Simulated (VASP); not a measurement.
# Si (Fd-3m) in VASP: a series of runs

Runs on Si. Level: PBE. Tasks: single point.

Program: VASP 6.6.1. These are calculated values, not measurements. Logs are shortened: lines on timing, memory, paths and dates and some standing lists are left out, and cuts for length are marked.

### 1 The cell of the first run

The structure is cubic, space group Fd-3m (No. 227). The conventional cell has a = 5.471 Å, b = 5.471 Å, c = 5.471 Å, α = 90.00°, β = 90.00°, γ = 90.00°. Within 3.1 Å of Si (site symmetry -43m) lie 4 Si at 2.37 Å.

### 2 Single point, PBE

The input, INCAR:

```
ALGO = Normal
EDIFF = 1E-6
ENCUT = 520
GGA = PE
ISIF = 2
ISMEAR = 1
LASPH = T
LCHARG = T
LELF = T
LREAL = F
LVHAR = T
LWAVE = F
NBANDS = 11
NELM = 80
PREC = Accurate
SIGMA = 0.2
```

The input, KPOINTS:

```
k-points
0
Gamma
  10 10 10
```

The input, POSCAR:

```
Si
1.0
    0.0000000000      2.7354874751      2.7354874751
    2.7354874751      0.0000000000      2.7354874751
    2.7354874751      2.7354874751      0.0000000000
Si
2
Direct
    0.5000000000      0.5000000000      0.5000000000
    0.7500000000      0.7500000000      0.7500000000
```

Potentials or basis: VASP PAW PBE potentials, release 64 (Si).

Command:

```console
$ cat potpaw_PBE.64/Si/POTCAR > POTCAR
$ mpirun -np 1 vasp_std > vasp.out
```

OUTCAR:

```text
EDIFF = 1E-6
   ENCUT = 520
   GGA = PE
   ISIF = 2
   ISMEAR = 1
   LASPH = T
   LREAL = F
   NELM = 80
   PREC = Accurate

 ion  position               nearest neighbor table
   1  0.500  0.500  0.500-   2 2.37   2 2.37   2 2.37   2 2.37
   2  0.750  0.750  0.750-   1 2.37   1 2.37   1 2.37   1 2.37

  LATTYP: Found a face centered cubic cell.
 ALAT       =     5.4709749502

  Lattice vectors:

 A1 = (   0.0000000000,   2.7354874751,   2.7354874751)
 A2 = (   2.7354874751,   0.0000000000,   2.7354874751)
 A3 = (   2.7354874751,   2.7354874751,   0.0000000000)

Analysis of symmetry for initial positions (statically):
=====================================================================
 Subroutine PRICEL returns:
 Original cell was already a primitive cell.

 Routine SETGRP: Setting up the symmetry group for a
 face centered cubic supercell.

 Subroutine GETGRP returns: Found 48 space group operations
 (whereof 24 operations were pure point group operations)
 out of a pool of 48 trial point group operations.

The static configuration has the point symmetry T_d .
 The point group associated with its full space group is O_h .

Analysis of symmetry for dynamics (positions and initial velocities):
=====================================================================
 Subroutine PRICEL returns:
 Original cell was already a primitive cell.

 Routine SETGRP: Setting up the symmetry group for a
 face centered cubic supercell.

 Subroutine GETGRP returns: Found 48 space group operations
 (whereof 24 operations were pure point group operations)
 out of a pool of 48 trial point group operations.

The dynamic configuration has the point symmetry T_d .
 The point group associated with its full space group is O_h .

 Subroutine INISYM returns: Found 48 space group operations
 (whereof 24 operations are pure point group operations),
 and found     1 'primitive' translations

----------------------------------------------------------------------------------------

                                     Primitive cell

  volume of cell :      40.9387

  direct lattice vectors                    reciprocal lattice vectors
     0.000000000  2.735487475  2.735487475    -0.182782778  0.182782778  0.182782778
     2.735487475  0.000000000  2.735487475     0.182782778 -0.182782778  0.182782778
     2.735487475  2.735487475  0.000000000     0.182782778  0.182782778 -0.182782778

  length of vectors
     3.868563487  3.868563487  3.868563487     0.316589058  0.316589058  0.316589058

  position of ions in fractional coordinates (direct lattice)
     0.500000000  0.500000000  0.500000000
     0.750000000  0.750000000  0.750000000

  ion indices of the primitive-cell ions
   primitive index   ion index
                 1           1
                 2           2

----------------------------------------------------------------------------------------

 KPOINTS: k-points

Automatic generation of k-mesh.
 Grid dimensions read from file:
 generate k-points for:   10   10   10

 Generating k-lattice:

  Cartesian coordinates                     Fractional coordinates (reciprocal lattice)
    -0.018278278  0.018278278  0.018278278     0.100000000  0.000000000  0.000000000
     0.018278278 -0.018278278  0.018278278     0.000000000  0.100000000  0.000000000
     0.018278278  0.018278278 -0.018278278     0.000000000  0.000000000  0.100000000

  Length of vectors
     0.031658906  0.031658906  0.031658906

  Shift w.r.t. Gamma in fractional coordinates (k-lattice)
     0.000000000  0.000000000  0.000000000

 Subroutine IBZKPT returns following result:
 ===========================================

 Found     47 irreducible k-points:

 Following reciprocal coordinates:
            Coordinates               Weight
  0.000000  0.000000  0.000000      1.000000
  0.100000  0.000000  0.000000      8.000000
  0.200000  0.000000  0.000000      8.000000
  0.300000  0.000000  0.000000      8.000000
  0.400000  0.000000  0.000000      8.000000
  0.500000  0.000000  0.000000      4.000000
[... 16 lines left out ...]
  0.300000  0.300000  0.000000      6.000000
  0.400000  0.300000  0.000000     24.000000
 [... further k-points ...]
   k-points           NKPTS =     47   k-points in BZ     NKDIM =     47   number of bands    NBANDS=     11
   number of dos      NEDOS =    301   number of ions     NIONS =      2
   total plane-waves  NPLWV =  27000
   dimension x,y,z NGX =    30 NGY =   30 NGZ =   30
   dimension x,y,z NGXF=    60 NGYF=   60 NGZF=   60
   ions per type =               2
   NGX,Y,Z   is equivalent  to a cutoff of  12.89, 12.89, 12.89 a.u.
   NGXF,Y,Z  is equivalent  to a cutoff of  25.78, 25.78, 25.78 a.u.
 SYSTEM =  unknown system
   PREC   = accura    normal or accurate (medium, high low for compatibility)
   ISTART =      0    job   : 0-new  1-cont  2-samecut
   ICHARG =      2    charge: 1-file 2-atom 10-const
   ISPIN  =      1    spin polarized calculation?
   LNONCOLLINEAR =      F non collinear calculations
   LSORBIT =      F    spin-orbit coupling
   LASPH  =      T    aspherical Exc in radial PAW
   ENCUT  =  520.0 eV  38.22 Ry    6.18 a.u.   7.19  7.19  7.19*2*pi/ulx,y,z
   NELM   =     80;   NELMIN=  2; NELMDL= -5     # of ELM steps
   EDIFF  = 0.1E-05   stopping-criterion for ELM
   LREAL  =      F    real-space projection
   EDIFFG = 0.1E-04   stopping-criterion for IOM
   NSW    =      0    number of steps for IOM
   IBRION =     -1    ionic relax: 0-MD 1-quasi-New 2-CG
   NFREE  =      0    steps in history (QN), initial steepest desc. (CG)
   ISIF   =      2    stress and relaxation
   ISYM   =      2    0-nonsym 1-usesym 2-fastsym
   POTIM  = 0.5000    time-step for ionic-motion
   TEBEG  =    0.0;   TEEND  =   0.0 temperature during run
   PSTRESS=    0.0 pullay stress
   NELECT =       8.0000    total number of electrons
   NUPDOWN=      -1.0000    fix difference up-down
   EMIN   =  10.00;   EMAX   =-10.00  energy-range for DOS
   EFERMI =   0.00;   METHOD = LEGACY
   ISMEAR =     1;   SIGMA  =   0.20  broadening in eV -4-tet -1-fermi 0-gaus
   EFERMI_NEDOS =   21; number of points for ismear=-14 and -15
   IALGO  =     38    algorithm
   IMIX   =      4    mixing-type and parameters
     AMIX     =   0.40;   BMIX     =  1.00
     AMIX_MAG =   1.60;   BMIX_MAG =  1.00
  volume/ion in A,a.u.               =      20.47       138.13
  Fermi-wavevector in a.u.,A,eV,Ry     =   0.950007  1.795253 12.279437  0.902513
  Thomas-Fermi vector in A             =   2.078343
   LORBIT       =      0    0 simple, 1 ext, 2 COOP (PROOUT), +10 PAW based schemes
   GGA     = PE    functional components
   LHFCALC =     F    Hartree Fock is set to
   AEXX    =    0.0000 exact exchange contribution
   IVDW    =     0    specifies the selected vdW correction
   LEPSILON=     F    determine dielectric tensor
   LRPA    =     F    only Hartree local field effects (RPA)
 non-spin polarized calculation
 Methfessel and Paxton  Order N= 1 SIGMA  =   0.20
  energy-cutoff  :      520.00
  volume of cell :       40.94
 maximum number of plane-waves:      1114
 NGX is ok and might be reduce to    30
   NGX = 15   NGY = 15   NGZ = 15

 number of electron       8.0000001 magnetization

 Free energy of the ion-electron system (eV)
  ---------------------------------------------------
  ext. energy  EPLUGINS =         0.00000000
  ---------------------------------------------------
  free energy    TOTEN  =       -10.84900138 eV

  energy without entropy =      -10.84955762  energy(sigma->0) =      -10.84918679

 E-fermi :   5.6472     XC(G=0):  -9.3226

 val. band max:        5.6037239485   @ k =   0.0000   0.0000   0.0000
 cond. band min:       6.2236926529   @ k =   0.4000   0.4000   0.0000
 fundamental gap:      0.6199687044
 Fermi energy:         5.6471507184

 k-point     1 :       0.0000    0.0000    0.0000
  band No.  band energies     occupation
      1      -6.2026      2.00000
      2       5.6037      1.35808
      3       5.6037      1.35808
      4       5.6037      1.35808
      5       8.1602     -0.00000
      6       8.1602     -0.00000
      7       8.1602     -0.00000
      8       8.7235     -0.00000
      9      13.3124      0.00000
     10      13.3124      0.00000
     11      13.4762      0.00000

 k-point     2 :       0.1000    0.0000    0.0000
  band No.  band energies     occupation
      1      -6.0741      2.00000
      2       4.4618      2.00000
      3       5.4102      2.07039
      4       5.4102      2.07039
      5       8.1232     -0.00000
      6       8.4456     -0.00000
      7       8.4456     -0.00000
      8       9.6968      0.00000
      9      12.9630      0.00000
     10      12.9630      0.00000
     11      14.0054      0.00000

 k-point     3 :       0.2000    0.0000    0.0000
  band No.  band energies     occupation
      1      -5.6951      2.00000
      2       2.6232      2.00000
      3       5.0369      2.00014
      4       5.0369      2.00014
      5       7.7521     -0.00000
      6       8.9471     -0.00000
      7       8.9471     -0.00000
      8      11.4718      0.00000
      9      12.6525      0.00000
     10      12.6525      0.00000
     11      14.6751      0.00000

 k-point     4 :       0.3000    0.0000    0.0000
  band No.  band energies     occupation
      1      -5.0925      2.00000
      2       0.8669      2.00000
      3       4.7070      2.00000
      4       4.7070      2.00000
      5       7.3883     -0.00000
      6       9.1283     -0.00000
      7       9.1283     -0.00000
      8      13.0957      0.00000
      9      13.1770      0.00000
     10      13.1770      0.00000
     11      14.4212      0.00000

 k-point     5 :       0.4000    0.0000    0.0000
  band No.  band energies     occupation
      1      -4.3638      2.00000
      2      -0.5797      2.00000
      3       4.4973      2.00000
      4       4.4973      2.00000
      5       7.1484     -0.00000
      6       9.0247     -0.00000
      7       9.0247     -0.00000
      8      13.4064      0.00000
      9      14.5375      0.00000
     10      14.5375      0.00000
     11      15.5057      0.00000
[... 211 lines left out ...]
 k-point    21 :      -0.3000    0.2000    0.0000
  band No.  band energies     occupation
      1      -4.1787      2.00000
      2      -0.0532      2.00000
      3       2.2237      2.00000
      4       4.3140      2.00000
      5       8.0431     -0.00000
      6      10.1066      0.00000
      7      10.1624      0.00000
      8      12.2153      0.00000
      9      12.4159      0.00000
     10      15.0497      0.00000
     11      17.4192      0.00000

 k-point    22 :      -0.2000    0.2000    0.0000
  band No.  band energies     occupation
      1      -4.8805      2.00000
      2       1.1587      2.00000
      3       2.6743      2.00000
      4       4.7735      2.00000
      5       8.4520     -0.00000
      6       9.5676     -0.00000
      7       9.8708      0.00000
      8      11.2554      0.00000
      9      11.7363      0.00000
     10      16.1990      0.00000
     11      16.2178      0.00000

 k-point    23 :       0.3000    0.3000    0.0000
  band No.  band energies     occupation
      1      -4.6828      2.00000
      2       1.2001      2.00000
      3       3.4242      2.00000
      4       3.4242      2.00000
      5       6.4948     -0.00000
      6       8.0412     -0.00000
      7      12.1702      0.00000
      8      12.1702      0.00000
      9      14.4983      0.00000
     10      15.0250      0.00000
     11      17.9125      0.00000

 k-point    24 :       0.4000    0.3000    0.0000
  band No.  band energies     occupation
      1      -4.0823      2.00000
      2       0.2125      2.00000
      3       2.8138      2.00000
      4       3.2228      2.00000
      5       6.6821     -0.00000
      6       7.8706     -0.00000
      7      12.4530      0.00000
      8      12.5950      0.00000
      9      16.0093      0.00000
     10      16.1314      0.00000
     11      17.6164      0.00000

 [... further k-points ...]
[... 5 lines left out ...]
  --------------------------------------------------------------------------------------
  -------------------------------------------------------------------------------------
  Total       -0.0288332     -0.0288332     -0.0288332     -0.0000000     -0.0000000     -0.0000000
  in kB       -1.1284173     -1.1284173     -1.1284173     -0.0000000     -0.0000000     -0.0000000
  external PRESSURE =      -1.1284173 kB  Pullay stress =       0.0000000 kB

 VOLUME and BASIS-vectors are now :
 -----------------------------------------------------------------------------
  energy-cutoff  :      520.00
  volume of cell :       40.94
      direct lattice vectors                 reciprocal lattice vectors
     0.000000000  2.735487475  2.735487475    -0.182782778  0.182782778  0.182782778
     2.735487475  0.000000000  2.735487475     0.182782778 -0.182782778  0.182782778
     2.735487475  2.735487475  0.000000000     0.182782778  0.182782778 -0.182782778

 POSITION                                       TOTAL-FORCE (eV/Angst)
 -----------------------------------------------------------------------------------
      2.73549      2.73549      2.73549         0.000000     -0.000000     -0.000000
      4.10323      4.10323      4.10323        -0.000000      0.000000      0.000000
 -----------------------------------------------------------------------------------
    total drift:                                0.000000     -0.000000     -0.000000

  FREE ENERGIE OF THE ION-ELECTRON SYSTEM (eV)
  ---------------------------------------------------
  free  energy   TOTEN  =       -10.8490013756 eV

  energy  without entropy=      -10.8495576156  energy(sigma->0) =      -10.84918679
```

Wall time 11 s (1 thread of Intel Xeon Platinum 8488C (Sapphire Rapids), shared host); peak memory 0.16 GiB.

What came out:

- Free energy: -10.8490 eV
- Pressure: -0.1 GPa
- Band gap on the k mesh: 0.62 eV, indirect (least direct gap 2.56 eV)

Levels at points of the mesh, in eV from the valence-band top:
```tsv
k point	band 1	band 2	band 3	band 4	band 5	band 6	band 7	band 8
(0.00, 0.00, 0.00)	-11.81	0.00	0.00	0.00	2.56	2.56	2.56	3.12
(0.50, 0.00, 0.00)	-9.53	-6.86	-1.18	-1.18	1.46	3.35	3.35	7.70
(0.50, 0.50, 0.00)	-7.74	-7.74	-2.79	-2.79	0.75	0.75	9.93	9.93
```

### 3 Single point, PBE

The input, INCAR:

```
SYSTEM = Si
ALGO = Normal
EDIFF = 1E-6
ENCUT = 520
GGA = PE
ISIF = 2
ISMEAR = 1
LASPH = .True.
LCHARG = .False.
LREAL = .False.
LWAVE = .False.
NBANDS = 11
NELM = 100
PREC = Accurate
SIGMA = 0.3
```

The input, KPOINTS:

```
k-points
0
Gamma
  10 10 10
  0 0 0
```

POSCAR is that of step 2.

Potentials or basis: VASP PAW PBE potentials, release 64 (Si).

Command:

```console
$ cat potpaw_PBE.64/Si/POTCAR > POTCAR
$ mpirun -np 1 vasp_std > vasp.out
```

OUTCAR:

```text
SYSTEM = Si
   EDIFF = 1E-6
   ENCUT = 520
   GGA = PE
   ISIF = 2
   ISMEAR = 1
   LASPH = .True.
   LREAL = .False.
   NELM = 100
   PREC = Accurate

 ion  position               nearest neighbor table
   1  0.500  0.500  0.500-   2 2.37   2 2.37   2 2.37   2 2.37
   2  0.750  0.750  0.750-   1 2.37   1 2.37   1 2.37   1 2.37

  LATTYP: Found a face centered cubic cell.
 ALAT       =     5.4709749502

  Lattice vectors:

 A1 = (   0.0000000000,   2.7354874751,   2.7354874751)
 A2 = (   2.7354874751,   0.0000000000,   2.7354874751)
 A3 = (   2.7354874751,   2.7354874751,   0.0000000000)

Analysis of symmetry for initial positions (statically):
=====================================================================
 Subroutine PRICEL returns:
 Original cell was already a primitive cell.

 Routine SETGRP: Setting up the symmetry group for a
 face centered cubic supercell.

 Subroutine GETGRP returns: Found 48 space group operations
 (whereof 24 operations were pure point group operations)
 out of a pool of 48 trial point group operations.

The static configuration has the point symmetry T_d .
 The point group associated with its full space group is O_h .

Analysis of symmetry for dynamics (positions and initial velocities):
[... 166 lines left out ...]
 Fermi energy:         5.7051808708

 k-point     1 :       0.0000    0.0000    0.0000
  band No.  band energies     occupation
      1      -6.2024      2.00000
      2       5.6039      1.53693
      3       5.6039      1.53693
      4       5.6039      1.53693
      5       8.1603     -0.00000
      6       8.1603     -0.00000
      7       8.1603     -0.00000
      8       8.7237     -0.00000
      9      13.3125      0.00000
     10      13.3125      0.00000
     11      13.4764      0.00000
[... 309 lines left out ...]
 k-point    24 :       0.4000    0.3000    0.0000
  band No.  band energies     occupation
      1      -4.0821      2.00000
      2       0.2127      2.00000
      3       2.8140      2.00000
      4       3.2229      2.00000
      5       6.6823     -0.00004
      6       7.8707     -0.00000
      7      12.4531      0.00000
      8      12.5952      0.00000
      9      16.0094      0.00000
     10      16.1316      0.00000
     11      17.6166      0.00000

 [... further k-points ...]
[... 5 lines left out ...]
  --------------------------------------------------------------------------------------
  -------------------------------------------------------------------------------------
  Total       -0.0284339     -0.0284339     -0.0284339      0.0000000      0.0000000      0.0000000
  in kB       -1.1127874     -1.1127874     -1.1127874      0.0000000      0.0000000      0.0000000
  external PRESSURE =      -1.1127874 kB  Pullay stress =       0.0000000 kB

 VOLUME and BASIS-vectors are now :
 -----------------------------------------------------------------------------
  energy-cutoff  :      520.00
  volume of cell :       40.94
      direct lattice vectors                 reciprocal lattice vectors
     0.000000000  2.735487475  2.735487475    -0.182782778  0.182782778  0.182782778
     2.735487475  0.000000000  2.735487475     0.182782778 -0.182782778  0.182782778
     2.735487475  2.735487475  0.000000000     0.182782778  0.182782778 -0.182782778

 POSITION                                       TOTAL-FORCE (eV/Angst)
 -----------------------------------------------------------------------------------
      2.73549      2.73549      2.73549         0.000000      0.000000      0.000000
      4.10323      4.10323      4.10323        -0.000000     -0.000000     -0.000000
 -----------------------------------------------------------------------------------
    total drift:                                0.000000     -0.000000     -0.000000

  FREE ENERGIE OF THE ION-ELECTRON SYSTEM (eV)
  ---------------------------------------------------
  free  energy   TOTEN  =       -10.8486855770 eV

  energy  without entropy=      -10.8499343541  energy(sigma->0) =      -10.84910184
```

OSZICAR:

```text
N       E                     dE             d eps       ncg     rms          rms(c)
DAV:   1     0.868563198396E+01    0.86856E+01   -0.33442E+03  1034   0.595E+02
DAV:   2    -0.104437907163E+02   -0.19129E+02   -0.18360E+02  1374   0.876E+01
DAV:   3    -0.110118251510E+02   -0.56803E+00   -0.56621E+00  1319   0.133E+01
DAV:   4    -0.110161579216E+02   -0.43328E-02   -0.43323E-02  1189   0.149E+00
DAV:   5    -0.110162055731E+02   -0.47652E-04   -0.47651E-04  1331   0.146E-01    0.474E+00
DAV:   6    -0.109007552043E+02    0.11545E+00   -0.64724E-02  1171   0.104E+00    0.289E+00
DAV:   7    -0.108471626859E+02    0.53593E-01   -0.12710E-01  1162   0.158E+00    0.166E-01
DAV:   8    -0.108484465808E+02   -0.12839E-02   -0.57019E-03  1178   0.405E-01    0.794E-02
DAV:   9    -0.108486606561E+02   -0.21408E-03   -0.20813E-04  1241   0.869E-02    0.572E-02
DAV:  10    -0.108486847987E+02   -0.24143E-04   -0.20302E-05  1242   0.262E-02    0.481E-03
DAV:  11    -0.108486855770E+02   -0.77834E-06   -0.20695E-06  1260   0.747E-03
   1 F= -.10848686E+02 E0= -.10849102E+02  d E =0.124878E-02
```

Wall time 11 s (1 thread of Intel Xeon Platinum 8488C (Sapphire Rapids), shared host); peak memory 0.16 GiB.

What came out:

- Free energy: -10.8487 eV
- Pressure: -0.1 GPa
- Band gap on the k mesh: 0.62 eV, indirect (least direct gap 2.56 eV)

(Part 1 of 2 ends here.)
